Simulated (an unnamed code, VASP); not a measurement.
## TiSe2 (2H TiSe2 monolayer): VASP beside the unnamed code

Aim: how closely do two programs agree when they are given the same cell, functional and k mesh? Of the first pair: The structure shown is the end of the unnamed-code relaxation below.

Method: plane waves, with VASP 6.6.1 beside it; PBE, in the unnamed code.

### Step 1. The starting structure

The cell holds 3 atoms: 1 Ti and 2 Se. Its edges and angles: a = 3.497 Å, b = 3.497 Å, c = 16.630 Å, α = 90.0°, β = 90.0°, γ = 120.0°. As first built, before any earlier steps moved the atoms or strained the cell (in the runner's words): own sheet built from covalent radii; start for a relaxation. Vacuum lies along c.

### Step 2. The unnamed code: relaxation, PBE

The unnamed code runs on its default PAW (the set named soft_2) files.

This run makes the geometry at which the two programs are then compared.

input.yaml

```yaml
crystal:
  lattice:
    - [3.4971418224, 0.0, 0.0]
    - [-1.7485709112, 3.0286136588, 0.0]
    - [0.0, 0.0, 16.63]
  atoms:
    - { symbol: Ti, position: [0.0, 0.0, 0.5] }
    - { symbol: Se, position: [0.3333333333, 0.6666666667, 0.5972833395] }
    - { symbol: Se, position: [0.3333333333, 0.6666666667, 0.4027166605] }
kpoints:
  mp_grid: { grid: [8, 8, 1] }
scf:
  occupations: { method: fermi_dirac, width: 0.05 }
  max_iter: 100
hamiltonian:
  xc: pbe
relax:
  adjacent_minimum: "off"
  f_tol: 0.01
  max_steps: 60
  cell: { fix: [c, alpha, beta] }
```

The run is started by

```
dft run input.yaml --threads 4 --pin off --max-ram 10240MiB --backend cpu --events-out ev --progress --plain --runs-dir out
```

Numbers of over 12 decimals in the logs are rounded to 6 here.

Output:

```text
Engine: dft, aarch64-unknown-linux-gnu
Pseudopotentials: kind: paw
Pseudopotential: Ti, paw, valence charge 12, recommended cutoff 420 eV (normal), Ti.paw
Pseudopotential: Se, paw, valence charge 16, recommended cutoff 420 eV (normal), Se.paw
Functional definition: PBE
  parameter kappa = 0.804
  parameter beta = 0.066725
  exchange = pbe_x(kappa = kappa, mu = beta*pi^2/3)
  correlation = pbe_c(beta = beta)
Crystal: 3 atoms, lattice volume = 176.137 Å³
Basis set: ecut = 420 eV, 3445 PW (Γ), exchange–correlation on 48×48×240 points (8 copies of the dense FFT grid, shifted against one another)
Bands: 27, of which v1, the nominal top of the filled ones, is band 22 counted from 1 (21 counted from 0)
Symmetry: 12 space group operations
Space group: P-6m2 (ITA 187), of the structure as read, at distance tolerance 5.6e-5 Å
k-points: 10 of 64 (time reversal used)
Non-local potential: Ti, projectors of the file, l = 0: 3, l = 1: 2, l = 2: 3, l = 3: 1
Non-local potential: Se, projectors of the file, l = 0: 2, l = 1: 2, l = 2: 3, l = 3: 1
PAW form: soft (Blöchl's): semilocal exchange-correlation on the pseudo side does not see the compensation charge
PAW one-centre angular grid: Ti, 590 points (default); XC on 64 Gauss nodes
PAW one-centre angular grid: Se, 590 points (default); XC on 64 Gauss nodes
Initial density: superposition of atomic densities (neutral atoms: chi_scale 0, normalization atom), corrected by the library's trained network
Initial wavefunctions: pseudopotential atomic-orbital guess
Functional: x = pbe(κ = 0.804, μ = 0.219515), c = pbe(β = 0.066725)
SCF iter   1: F=—  HF=-13440.833255 eV  |F-HF|=—  |Δ(HF+E_count)|=         —  Δρ=3.95e-3  dr2=4.85e-2  ethr=1.77e-3  ⟨swp⟩=7.7  Hψ=1245  notcnv=0
preconditioner: auto → Resta (q_TF=auto, 2.165 Å⁻¹)  ε∞=3.6  [insulator: Δε(μ)=0.648 eV  Ē_g=6.968 eV  σ=0.050 eV  W_gap=1.00  n_scr=28 (ndim 8)  ℏωp=11.2 eV  f_vac=0.608  D(μ)=0.01/eV (n_scr^D=0)  ε∞_Penn≈3.6  vacuum switching on, ρ_ref=3.5e-3 e/Å³]
SCF iter   2: F=—  HF=-13440.836591 eV  |F-HF|=—  |Δ(HF+E_count)|=   3.34e-3  Δρ=4.47e-3  dr2=5.34e-2  ethr=1.10e-4  ⟨swp⟩=2.0  Hψ=451  notcnv=0
SCF iter   3: F=—  HF=-13440.832680 eV  |F-HF|=—  |Δ(HF+E_count)|=   3.91e-3  Δρ=1.93e-3  dr2=1.26e-2  ethr=1.10e-4  ⟨swp⟩=2.0  Hψ=345  notcnv=0
SCF iter   4: F=—  HF=-13440.832662 eV  |F-HF|=—  |Δ(HF+E_count)|=   1.88e-5  Δρ=6.37e-4  dr2=1.38e-3  ethr=2.85e-5  ⟨swp⟩=1.4  Hψ=279  notcnv=0
SCF iter   5: F=—  HF=-13440.832861 eV  |F-HF|=—  |Δ(HF+E_count)|=   2.00e-4  Δρ=1.11e-4  dr2=4.87e-5  ethr=3.15e-6  ⟨swp⟩=2.0  Hψ=330  notcnv=0
SCF iter   6: F=—  HF=-13440.832887 eV  |F-HF|=—  |Δ(HF+E_count)|=   2.57e-5  Δρ=4.04e-5  dr2=5.69e-6  ethr=1.11e-7  ⟨swp⟩=2.0  Hψ=348  notcnv=0
SCF iter   7: F=—  HF=-13440.832884 eV  |F-HF|=—  |Δ(HF+E_count)|=   2.99e-6  Δρ=1.14e-5  dr2=3.23e-7  ethr=1.29e-8  ⟨swp⟩=2.9  Hψ=491  notcnv=0
SCF iter   8: F=-13440.832884 eV  HF=-13440.832884 eV  |F-HF|=1.18e-8  |Δ(HF+E_count)|=   1.28e-7  Δρ=3.81e-6  dr2=4.48e-8  ethr=2.27e-10  ⟨swp⟩=5.0  Hψ=934  notcnv=0
SCF 1 converged in 8 iterations: F = -13440.832884 eV  dr2 = 4.48e-8
  greatest PAW one-centre occupation: 1.000 electrons in one spin orbital (limit 2), on the Se atom at site 2 (counted from 0), in its partial waves of l = 2
relax step   1: F+E_penalty+E_count = -13440.83288403 eV  Δ(F+E_penalty+E_count) = +0.000e0 eV  max|allowed force component| = 1.210e-3 eV/Å  Δτ_max = 0.0000 Å  P = -0.034 GPa  Ω = 176.137 Å³  fix = [c, alpha, beta]  reactions: c -0.003 GPa  (8 SCF iters, dr2 threshold 1.00e-7 eV, accepted)
Initial density: handed on by an earlier stage of this run
Initial wavefunctions: pseudopotential atomic-orbital guess (no wavefunctions were taken with the density)
iter 1 solved again at ethr=2.03e-7 eV; its pass at ethr=3.10e-3 eV (dr2=8.93e-5 eV) is discarded
SCF iter   1: F=—  HF=-13440.832877 eV  |F-HF|=—  |Δ(HF+E_count)|=         —  Δρ=3.86e-6  dr2=4.55e-8  ethr=2.03e-7  ⟨swp⟩=4.0  Hψ=1975  notcnv=0
eigensolver tolerance schedule: the retry pair's looser diagonalisation over-reported the residual by 1961.31 of it (diagonalisation noise at 0.15 of the residual, at the tolerance the schedule requests for it); recorded, not acted on — ethr = c·dr2/N_el stays at c = 1.0e-1
preconditioner: auto → Resta (q_TF=auto, 2.165 Å⁻¹)  ε∞=3.6  [insulator: Δε(μ)=0.619 eV  Ē_g=6.932 eV  σ=0.050 eV  W_gap=1.00  n_scr=28 (ndim 8)  ℏωp=11.2 eV  f_vac=0.609  D(μ)=0.02/eV (n_scr^D=0)  ε∞_Penn≈3.6  vacuum switching on, ρ_ref=3.5e-3 e/Å³]
SCF iter   2: F=—  HF=-13440.832884 eV  |F-HF|=—  |Δ(HF+E_count)|=   7.51e-6  Δρ=4.93e-6  dr2=8.25e-8  ethr=1.03e-10  ⟨swp⟩=3.4  Hψ=584  notcnv=0
SCF iter   3: F=—  HF=-13440.832884 eV  |F-HF|=—  |Δ(HF+E_count)|=   5.85e-9  Δρ=1.45e-6  dr2=6.97e-9  ethr=1.03e-10  ⟨swp⟩=2.0  Hψ=335  notcnv=0
SCF iter   4: F=—  HF=-13440.832884 eV  |F-HF|=—  |Δ(HF+E_count)|=   8.17e-9  Δρ=4.66e-7  dr2=7.34e-10  ethr=1.58e-11  ⟨swp⟩=2.0  Hψ=329  notcnv=0
SCF iter   5: F=—  HF=-13440.832884 eV  |F-HF|=—  |Δ(HF+E_count)|=   1.40e-9  Δρ=1.68e-7  dr2=1.02e-10  ethr=1.67e-12  ⟨swp⟩=2.0  Hψ=340  notcnv=0
SCF iter   6: F=-13440.832884 eV  HF=-13440.832884 eV  |F-HF|=1.07e-10  |Δ(HF+E_count)|=  1.60e-10  Δρ=2.60e-8  dr2=5.35e-12  ethr=1.00e-12  ⟨swp⟩=7.0  Hψ=1208  notcnv=0
SCF 2 converged in 6 iterations: F = -13440.832884 eV  dr2 = 5.35e-12
relax step   2: F+E_penalty+E_count = -13440.83288405 eV  Δ(F+E_penalty+E_count) = -2.871e-8 eV  max|allowed force component| = 1.132e-3 eV/Å  Δτ_max = 0.0000 Å  P = -0.034 GPa  Ω = 176.137 Å³  fix = [c, alpha, beta]  reactions: c -0.003 GPa  stress off target by 4.91e-2 GPa on what of the cell is left free  SCF on the basis re-selected at this cell (its energy is not comparable with the rows above)  (6 SCF iters)
basis re-selected at this cell: Δ(F+E_penalty+E_count) = -2.871e-8 eV, ΔP = +0.000 GPa vs the last step (what re-selecting the basis moved, of the pressure what is left beyond the Pulay correction that the steps carried, after the strain that the cell walked since its last selection, with what the two solves' SCF thresholds leave and, on support functions, any second-order correction that the steps lacked; it is no m [...]
SCF converged after 6 iterations
Free energy (F): -13440.832884 eV
Harris-Foulkes:  -13440.832884 eV  (|F-HF|=1.07e-10)
Internal energy: -13440.832500 eV  (E = F + TS)
E sigma→0 (E₀):  -13440.832692 eV
Entropy (-TS):   -0.000384 eV (-0.128 meV/atom)
Fermi energy:    -0.293862 eV
--- Per-component energies (eV) ---
  E_band       = -1335.507844
  E_kinetic    = 508.793050
  E_local      = -27757.681684  (includes V_loc(G=0)·N_el)
  E_nonlocal   = -1184.491936
  E_hartree    = 13574.054474
  E_xc         = -306.359717
  E_vxc        = -318.848576  (∫ρ·V_xc dr)
  E_paw        = -4869.254658  (= ΣΔE_a)
  E_vpaw       = 268.613099  (= ΣTr[D̂ρ^β])
  E_aug_tail   = -0.001115  (compensation charges beyond the density's cutoff)
  E_ewald      = 6594.109085
  E_smearing   = -0.000384  (= −TS)
  E_closure    = -0.000000  (closes the sum)
  Σ components = -13440.832884   (vs F -13440.832884, Δ=0.00e0)
--- Forces (eV/Å), atoms counted from 1 ---
  atom   1  Ti     0.00000000    -0.00000000     0.00000000
  atom   2  Se    -0.00000000    -0.00000000    -0.00113172
  atom   3  Se     0.00000000    -0.00000000     0.00113172
  max |Σ_I F_I| component: 1.53e-16 eV/Å
--- Stress (GPa, compression-positive) ---
       -0.049090       0.000000       0.000000
        0.000000      -0.049090       0.000000
        0.000000       0.000000      -0.003374
  P = ⅓ Tr σ = -0.0339 GPa (-0.339 kbar)
--- Relaxed structure (1 steps of the walk, 1 accepted, 1 SCFs on fresh bases) ---
  F+E_penalty+E_count = -13440.83288405 eV   max|allowed force component| = 1.132e-3 eV/Å   (the final SCF, on the basis selected at the relaxed cell)
  cell:  # Å, volume = 176.1365 Å³
    - [3.497142, 0.0, 0.0]
    - [-1.748571, 3.028614, 0.0]
    - [0.0, 0.0, 16.63]
  atoms:
    - { symbol: Ti, position: [0.0, -2.8783559898885975e-17, 0.500000] }
    - { symbol: Se, position: [0.333333, 0.666667, 0.5972833395] }
    - { symbol: Se, position: [0.333333, 0.666667, 0.402717] }
```

Wall time 1.7 s (4 threads of Arm Neoverse V2, shared host); peak memory 0.44 GiB.

### Step 3. VASP: single point, PBE, cell relaxed in part, pair 1

The same cell, functional, mesh and smearing now go to VASP, with its own data sets.

Lines of VASP's logs that name or quote its potential files are left out.

INCAR

```
SYSTEM = TiSe2
PREC = Accurate
ENCUT = 500
EDIFF = 1E-06
NELM = 120
ISMEAR = -1
SIGMA = 0.05
LREAL = .FALSE.
ALGO = Normal
GGA = PE
NBANDS = 18
LASPH = .TRUE.
LORBIT = 11
LWAVE = .FALSE.
LCHARG = .FALSE.
ISIF = 2
GGA_COMPAT = .FALSE.
EFERMI = MIDGAP
```

POSCAR

```
TiSe2
1.0
    3.4971418224      0.0000000000      0.0000000000
   -1.7485709112      3.0286136588      0.0000000000
    0.0000000000      0.0000000000     16.6300000000
Ti Se
1 2
Direct
    0.0000000000      0.0000000000      0.5000000000
    0.3333333333      0.6666666667      0.5972833395
    0.3333333333      0.6666666667      0.4027166605
```

KPOINTS

```
Automatic mesh
0
Gamma
8 8 1
0 0 0
```

Potentials, in the order of the species: Ti_sv and Se (PBE family, release 64).

The run is started by

```
mpirun -np 1 vasp_std
```

Output:

```text
[banner, memory and clock lines left out]
running    1 mpi-ranks, on    1 nodes
 distrk:  each k-point on    1 cores,    1 groups
 distr:  one band on    1 cores,    1 groups

 POSCAR found type information on POSCAR TiSe
 POSCAR found :  2 types and       3 ions
 LDA part: xc-table for (Slater+PW92), standard interpolation
 POSCAR, INCAR and KPOINTS ok, starting setup
 FFT: planning ... GRIDC
 FFT: planning ... GRID_SOFT
 FFT: planning ... GRID
 WAVECAR not read
 entering main loop
       N       E                     dE             d eps       ncg     rms          rms(c)
DAV:   1     0.167376422278E+03    0.16738E+03   -0.11189E+04   424   0.108E+03
DAV:   2     0.269543317940E+01   -0.16468E+03   -0.16075E+03   442   0.261E+02
DAV:   3    -0.196998846365E+02   -0.22395E+02   -0.22154E+02   616   0.864E+01
DAV:   4    -0.208474423981E+02   -0.11476E+01   -0.11441E+01   472   0.180E+01
DAV:   5    -0.209391454729E+02   -0.91703E-01   -0.91650E-01   564   0.396E+00    0.121E+01
DAV:   6    -0.202128185497E+02    0.72633E+00   -0.37681E+01   452   0.439E+01    0.150E+01
DAV:   7    -0.184750833178E+02    0.17377E+01   -0.41080E+01   488   0.399E+01    0.598E+00
DAV:   8    -0.178351972388E+02    0.63989E+00   -0.30438E+00   412   0.140E+01    0.129E+00
DAV:   9    -0.178541228459E+02   -0.18926E-01   -0.14427E-01   484   0.258E+00    0.118E+00
DAV:  10    -0.178415702933E+02    0.12553E-01   -0.68392E-02   440   0.207E+00    0.210E-01
DAV:  11    -0.178421031851E+02   -0.53289E-03   -0.38419E-03   420   0.575E-01    0.226E-01
DAV:  12    -0.178411835125E+02    0.91967E-03   -0.48889E-03   478   0.524E-01    0.412E-02
DAV:  13    -0.178410126650E+02    0.17085E-03   -0.53247E-04   432   0.155E-01    0.255E-02
DAV:  14    -0.178410679440E+02   -0.55279E-04   -0.41978E-05   478   0.501E-02    0.175E-02
DAV:  15    -0.178410858022E+02   -0.17858E-04   -0.93393E-05   412   0.597E-02    0.140E-02
DAV:  16    -0.178411289925E+02   -0.43190E-04   -0.38879E-05   436   0.478E-02    0.808E-03
DAV:  17    -0.178411828821E+02   -0.53890E-04   -0.90443E-06   448   0.249E-02    0.363E-03
DAV:  18    -0.178412301577E+02   -0.47276E-04   -0.35083E-06   350   0.125E-02    0.337E-03
DAV:  19    -0.178412532574E+02   -0.23100E-04   -0.21304E-06   342   0.939E-03    0.854E-04
DAV:  20    -0.178412593897E+02   -0.61323E-05   -0.41282E-07   314   0.216E-03    0.737E-04
DAV:  21    -0.178412603061E+02   -0.91632E-06   -0.56469E-08   236   0.131E-03
   1 F= -.17841260E+02 E0= -.17841061E+02  d E =-.398661E-03
```

From OUTCAR (step 3):

```text
ion  position               nearest neighbor table
   1  0.000  0.000  0.500-   2 2.59   3 2.59   2 2.59   3 2.59   2 2.59   3 2.59
   2  0.333  0.667  0.597-   1 2.59   1 2.59   1 2.59
   3  0.333  0.667  0.403-   1 2.59   1 2.59   1 2.59

  LATTYP: Found a hexagonal cell.
 ALAT       =     3.4971418224
 C/A-ratio  =     4.7553118645

 Subroutine GETGRP returns: Found 12 space group operations
 (whereof 12 operations were pure point group operations)

The static configuration has the point symmetry D_3h.

 Found     10 irreducible k-points:

   k-points           NKPTS =     10   k-points in BZ     NKDIM =     10   number of bands    NBANDS=     18

   dimension x,y,z NGX =    28 NGY =   28 NGZ =  126
   dimension x,y,z NGXF=    56 NGYF=   56 NGZF=  252

   ENCUT  =  500.0 eV  36.75 Ry    6.06 a.u.   6.38  6.38 30.32*2*pi/ulx,y,z

   NELECT =      24.0000    total number of electrons

 k-points in reciprocal lattice and weights: Automatic mesh
   0.00000000  0.00000000  0.00000000       0.016
   0.12500000  0.00000000  0.00000000       0.094
   0.25000000  0.00000000  0.00000000       0.094
   0.37500000 -0.00000000  0.00000000       0.094
   0.50000000  0.00000000  0.00000000       0.047
   0.12500000  0.12500000  0.00000000       0.094
   0.25000000  0.12500000  0.00000000       0.188
   0.37500000  0.12500000  0.00000000       0.188
   0.25000000  0.25000000  0.00000000       0.094
   0.37500000  0.25000000  0.00000000       0.094

 average (electrostatic) potential at core
       1 -83.3080       2 -59.5579       3 -59.5579

 E-fermi :  -2.0895

 k-point     1 :       0.0000    0.0000    0.0000
  band No.  band energies     occupation
    ...
      8      -3.2564      2.00000
      9      -3.2564      2.00000
     10      -2.9398      2.00000
     11      -2.3929      1.99538
     12      -2.3929      1.99538
     13      -0.8962      0.00000
     14       0.7269      0.00000
     15       0.7269      0.00000
     16       0.9141      0.00000
     17       0.9141      0.00000
    ...

 k-point     2 :       0.1250    0.0000    0.0000
  band No.  band energies     occupation
    ...
      8      -3.8191      2.00000
      9      -3.2730      2.00000
     10      -3.1697      2.00000
     11      -2.6520      1.99997
     12      -2.4566      1.99871
     13      -1.0410      0.00000
     14       0.4102      0.00000
     15       0.5023      0.00000
     16       0.6872      0.00000
     17       0.9332      0.00000
    ...

 k-point     3 :       0.2500    0.0000    0.0000
  band No.  band energies     occupation
    ...
      8      -5.0115      2.00000
      9      -4.2093      2.00000
     10      -3.1547      2.00000
     11      -2.9645      2.00000
     12      -2.6837      1.99999
     13      -1.4880      0.00001
     14       0.2614      0.00000
     15       0.2623      0.00000
     16       0.5167      0.00000
     17       1.2885      0.00000
    ...

  Total       -0.0257479     -0.0257479      0.0492409      0.0000000      0.0000000      0.0000000
  in kB       -0.2342088     -0.2342088      0.4479059      0.0000000      0.0000000      0.0000000
  external PRESSURE =      -0.0068372 kB  Pullay stress =       0.0000000 kB

  energy-cutoff  :      500.00
  volume of cell :      176.14
      direct lattice vectors                 reciprocal lattice vectors
     3.497141822  0.000000000  0.000000000     0.285947797  0.165092038  0.000000000
    -1.748570911  3.028613659  0.000000000     0.000000000  0.330184075  0.000000000
     0.000000000  0.000000000 16.630000000     0.000000000  0.000000000  0.060132291

 POSITION                                       TOTAL-FORCE (eV/Angst)
 -----------------------------------------------------------------------------------
      0.00000      0.00000      8.31500         0.000000      0.000000      0.000000
     -0.00000      2.01908      9.93282         0.000000     -0.000000      0.018854
     -0.00000      2.01908      6.69718        -0.000000     -0.000000     -0.018854
 -----------------------------------------------------------------------------------
    total drift:                                0.000000     -0.000000     -0.000000

  FREE ENERGIE OF THE ION-ELECTRON SYSTEM (eV)
  ---------------------------------------------------
  free  energy   TOTEN  =       -17.8412603061 eV

  energy  without entropy=      -17.8408616450  energy(sigma->0) =      -17.84106098

 total charge
# of ion       s       p       d       tot
------------------------------------------
    1        2.173   6.143   1.842  10.158
    2        1.473   2.346   0.033   3.852
    3        1.473   2.346   0.033   3.852
--------------------------------------------------
tot          5.120  10.835   1.907  17.861

[... 3 further parts left out ...]
```

### Step 4. Comparison

Known differences besides the potentials themselves: the data sets hold 44 valence electrons in the unnamed code (on its default PAW (the set named soft_2) files) and 24 in VASP; the cutoff is 420 eV in the unnamed code and 500 eV in VASP; the unnamed code's pressure holds a Pulay correction, VASP's none. Total energies have different zeros and are not compared.

Both answers:

| quantity | unnamed code | VASP | difference |
| --- | --- | --- | --- |
| pressure (GPa) | -0.03 | 0.00 | -0.03 |
| gap on the k mesh (eV) | 0.619 | 0.617 | +0.002 |

The largest component of a force difference here is 20 meV/Å. A gap on the mesh is an upper bound, since the band edges may lie between its points. Where the cell holds vacuum, a pressure given here is an average over it and none of the material.

### Step 5. The unnamed code: relaxation, PBE

The two programs are compared at the cell with which this relaxation starts, whose forces are those of its first step.

The structure compared here is the start of the unnamed-code relaxation; VASP solves that cell, so the two are compared at the walk's first step.

input.yaml

```yaml
crystal:
  lattice:
    - [3.5672, 0.0, 0.0]
    - [-1.7836, 3.089286, 0.0]
    - [0.0, 0.0, 16.63]
  atoms:
    - { symbol: Ti, position: [0.0, 0.0, 0.5] }
    - { symbol: Se, position: [0.33333333, 0.66666667, 0.60903524] }
    - { symbol: Se, position: [0.33333333, 0.66666667, 0.39096476] }
kpoints:
  mp_grid: { grid: [6, 6, 1] }
scf:
  occupations: { method: fermi_dirac, width: 0.05 }
  max_iter: 100
hamiltonian:
  xc: pbe
relax:
  adjacent_minimum: "off"
  f_tol: 0.05
  max_steps: 40
  cell: { fix: [c, alpha, beta] }
```

The run is started by

```
dft run input.yaml --threads 4 --pin off --max-ram 10240MiB --backend cpu --events-out ev --progress --plain --runs-dir out
```

Output:

```text
[...]
Crystal: 3 atoms, lattice volume = 183.264 Å³
Basis set: ecut = 420 eV, 3493 PW (Γ), exchange–correlation on 48×48×240 points (8 copies of the dense FFT grid, shifted against one another)
Bands: 27, of which v1, the nominal top of the filled ones, is band 22 counted from 1 (21 counted from 0)
Symmetry: 12 space group operations
[...]
k-points: 7 of 36 (time reversal used)
[...]
P = ⅓ Tr σ = -0.0124 GPa (-0.124 kbar)
--- Relaxed structure (4 steps of the walk, 4 accepted, 1 SCFs on fresh bases) ---
[...]
cell:  # Å, volume = 176.1365 Å³
    - [3.497142, 0, 0.0]
    - [-1.748571, 3.028614, 0.0]
    - [0.0, 0.0, 16.63]
  atoms:
    - { symbol: Ti, position: [3.7007434429898756e-17, 3.2895496857430804e-17, 0.5] }
    - { symbol: Se, position: [0.333333, 0.666667, 0.597283] }
    - { symbol: Se, position: [0.333333, 0.666667, 0.402717] }
[key lines of the parts left out:]
SCF converged after 6 iterations
Free energy (F): -13440.828217 eV
Fermi energy:    -0.297064 eV
```

Elapsed: 3.2 s, on 4 threads of Arm Neoverse V2, shared host; peak memory 0.45 GiB.

[end of part 1 of 2]

[Lines on the potential files, build, host, timing and source positions are cut from VASP's logs without a mark.]

[Logs are printed without paths, hosts, clocks, repeated set-up lines and the standing remarks that a program may print on its own settings, such as how far it seeks lower states.]

[Hosts, paths, dates, database ids (printed as entryN), source tags and the programs' standing remarks are cut or masked in the printed files.]

[VASP runs that did not converge can be left out without a line of their own.]
